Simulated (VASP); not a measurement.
Method: PBE GGA, VASP's PBE PAW potentials (set 64) (plane waves; VASP).

VASP input:

File KPOINTS:
```
Automatic mesh
0
Gamma
9 9 1
0 0 0
```

INCAR:
```
! general
SYSTEM =SnS2
PREC   =Accurate
ENCUT  =300
LREAL  =.False.
LASPH  =.True.

! electronic loop
EDIFF  =1E-6
NELM   =100
ALGO   =Normal
LMAXMIX=4

! smearing
ISMEAR =-1
SIGMA  =0.1

! functional
GGA    =PE

! ions
ISIF   =2

! output
LWAVE  =.False.
LCHARG =.False.
```

POSCAR:
```
SnS2
1
    3.4711670000     0.0000000000     0.0000000000
   -1.7355840000     3.0061180000     0.0000000000
    0.0000000000     0.0000000000    16.9362990000
Sn S
1 2
Direct
  0.0000000000   0.0000000000   0.5000000000
  0.3333330000   0.6666670000   0.5866870000
  0.6666670000   0.3333330000   0.4133130000
```

POTCAR, in this order: Sn_d S (PBE.64 set). Program: vasp_std.

What VASP printed:

**OUTCAR**
```
 ion  position               nearest neighbor table
   1  0.000  0.000  0.500-   2 2.48   3 2.48   2 2.48   3 2.48   3 2.48   2 2.48
   2  0.333  0.667  0.587-   1 2.48   1 2.48   1 2.48
   3  0.667  0.333  0.413-   1 2.48   1 2.48   1 2.48
  LATTYP: Found a hexagonal cell.
 ALAT       =     3.4711670000
 C/A-ratio  =     4.8791369012
 Subroutine PRICEL returns:
 Original cell was already a primitive cell.
 Subroutine GETGRP returns: Found 12 space group operations
The static configuration has the point symmetry D_3d.
The dynamic configuration has the point symmetry D_3d.
 Subroutine INISYM returns: Found 12 space group operations
 Subroutine IBZKPT returns following result:
 Found     12 irreducible k-points:

 Following reciprocal coordinates:
            Coordinates               Weight
  0.000000  0.000000  0.000000      1.000000
  0.111111 -0.000000  0.000000      6.000000
  0.222222 -0.000000  0.000000      6.000000
  0.333333 -0.000000  0.000000      6.000000
  0.444444 -0.000000  0.000000      6.000000
  0.111111  0.111111  0.000000      6.000000
  0.222222  0.111111  0.000000     12.000000
  0.333333  0.111111  0.000000     12.000000
  0.444444  0.111111  0.000000      6.000000
  0.222222  0.222222  0.000000      6.000000
  0.333333  0.222222  0.000000     12.000000
  0.333333  0.333333  0.000000      2.000000
   k-points           NKPTS =     12   k-points in BZ     NKDIM =     12   number of bands    NBANDS=     17
   number of dos      NEDOS =    301   number of ions     NIONS =      3
   total plane-waves  NPLWV =  38400
   dimension x,y,z NGX =    20 NGY =   20 NGZ =   96
   dimension x,y,z NGXF=    40 NGYF=   40 NGZF=  192
   ions per type =               1   2
   PREC   = accura    normal or accurate (medium, high low for compatibility)
   ISTART =      0    job   : 0-new  1-cont  2-samecut
   ICHARG =      2    charge: 1-file 2-atom 10-const
   ISPIN  =      1    spin polarized calculation?
   LNONCOLLINEAR =      F non collinear calculations
   LSORBIT =      F    spin-orbit coupling
   INIWAV =      1    electr: 0-lowe 1-rand  2-diag
   ENCUT  =  300.0 eV  22.05 Ry    4.70 a.u.   4.90  4.90 23.92*2*pi/ulx,y,z
   NELM   =    100;   NELMIN=  2; NELMDL= -5     # of ELM steps
   EDIFF  = 0.1E-05   stopping-criterion for ELM
   LREAL  =      F    real-space projection
   NLSPLINE    = F    spline interpolate recip. space projectors
   LMAXMIX     =    4 max onsite mixed and CHGCAR
   VOSKOWN=      0    Vosko Wilk Nusair interpolation
   EDIFFG = 0.1E-04   stopping-criterion for IOM
   NSW    =      0    number of steps for IOM
   NBLOCK =      1;   KBLOCK =      1    inner block; outer block
   IBRION =     -1    ionic relax: 0-MD 1-quasi-New 2-CG
   NFREE  =      0    steps in history (QN), initial steepest desc. (CG)
   ISIF   =      2    stress and relaxation
   ISYM   =      2    0-nonsym 1-usesym 2-fastsym
   TEIN   =    0.0    initial temperature
   TEBEG  =    0.0;   TEEND  =   0.0 temperature during run
   SMASS  =  -3.00    Nose mass-parameter (am)
   PSTRESS=    0.0 pullay stress
   NELECT =      26.0000    total number of electrons
   EFERMI =   0.00;   METHOD = LEGACY
   ISMEAR =    -1;   SIGMA  =   0.10  broadening in eV -4-tet -1-fermi 0-gaus
   IALGO  =     38    algorithm
   LDIAG  =      T    sub-space diagonalisation (order eigenvalues)
   IMIX   =      4    mixing-type and parameters
     AMIX     =   0.40;   BMIX     =  1.00
     AMIX_MAG =   1.60;   BMIX_MAG =  1.00
     AMIN     =   0.10
   GGA     = PE    functional components
   VOSKOWN =     0    Vosko Wilk Nusair interpolation
   LHFCALC =     F    Hartree Fock is set to
   LHFONE  =     F    Hartree Fock one center treatment
   AEXX    =    0.0000 exact exchange contribution
...
```

OSZICAR:
```
       N       E                     dE             d eps       ncg     rms          rms(c)
DAV:   1     0.165337498157E+03    0.16534E+03   -0.96223E+03   480   0.931E+02
DAV:   2     0.264613643715E+01   -0.16269E+03   -0.16047E+03   518   0.251E+02
DAV:   3    -0.129826295405E+02   -0.15629E+02   -0.15598E+02   514   0.966E+01
DAV:   4    -0.133509757924E+02   -0.36835E+00   -0.36817E+00   603   0.160E+01
DAV:   5    -0.133592702797E+02   -0.82945E-02   -0.82941E-02   590   0.208E+00    0.105E+01
DAV:   6    -0.128663619097E+02    0.49291E+00   -0.10917E+00   620   0.124E+01    0.730E+00
DAV:   7    -0.128359682809E+02    0.30394E-01   -0.65525E-01   579   0.603E+00    0.101E+00
DAV:   8    -0.128146530617E+02    0.21315E-01   -0.12036E-01   557   0.375E+00    0.801E-01
DAV:   9    -0.128149823001E+02   -0.32924E-03   -0.56325E-03   464   0.506E-01    0.243E-01
DAV:  10    -0.128149012119E+02    0.81088E-04   -0.79746E-04   687   0.359E-01    0.144E-01
DAV:  11    -0.128148840432E+02    0.17169E-04   -0.18243E-04   567   0.933E-02    0.516E-02
DAV:  12    -0.128148966303E+02   -0.12587E-04   -0.19512E-05   638   0.348E-02    0.208E-02
DAV:  13    -0.128149548528E+02   -0.58222E-04   -0.27902E-05   513   0.391E-02    0.174E-02
DAV:  14    -0.128150030325E+02   -0.48180E-04   -0.11646E-05   518   0.167E-02    0.110E-02
DAV:  15    -0.128150523210E+02   -0.49288E-04   -0.14896E-05   526   0.228E-02    0.770E-03
DAV:  16    -0.128150627249E+02   -0.10404E-04   -0.54011E-07   488   0.119E-02    0.510E-03
DAV:  17    -0.128151005372E+02   -0.37812E-04   -0.17981E-06   401   0.508E-03    0.352E-03
DAV:  18    -0.128151043105E+02   -0.37734E-05   -0.11745E-07   456   0.245E-03    0.244E-03
DAV:  19    -0.128151102986E+02   -0.59881E-05   -0.27899E-07   385   0.178E-03    0.845E-04
DAV:  20    -0.128151111980E+02   -0.89936E-06   -0.26603E-08   439   0.766E-04
   1 F= -.12815111E+02 E0= -.12815080E+02  d E =-.628224E-04
```

### OUTCAR
```
------------------------ aborting loop because EDIFF is reached ----------------------------------------
  FORCE on cell =-STRESS in cart. coord.  units (eV):
  Direction    XX          YY          ZZ          XY          YZ          ZX
  --------------------------------------------------------------------------------------
  Total        6.1235909      6.1235876      3.3682781     -0.0000010     -0.0000000      0.0000000
  in kB       55.5158133     55.5157837     30.5364453     -0.0000092     -0.0000000      0.0000000
  external PRESSURE =      47.1893475 kB  Pullay stress =       0.0000000 kB
  volume of cell :      176.73
      direct lattice vectors                 reciprocal lattice vectors
     3.471167000  0.000000000  0.000000000     0.288087551  0.166327517  0.000000000
    -1.735584000  3.006118000  0.000000000     0.000000000  0.332654939  0.000000000
     0.000000000  0.000000000 16.936299000     0.000000000  0.000000000  0.059044777
  FREE ENERGIE OF THE ION-ELECTRON SYSTEM (eV)
  ---------------------------------------------------
  free  energy   TOTEN  =       -12.8151111980 eV

  energy  without entropy=      -12.8150483755  energy(sigma->0) =      -12.81507979
```
(Selected blocks of OUTCAR.)

At this cut-off the stress carries a Pulay error, which pulls relaxed volumes low. The cell holds a wide vacuum, so values per volume refer to the whole cell.

The cell is a sheet with vacuum, built from a generated structure.
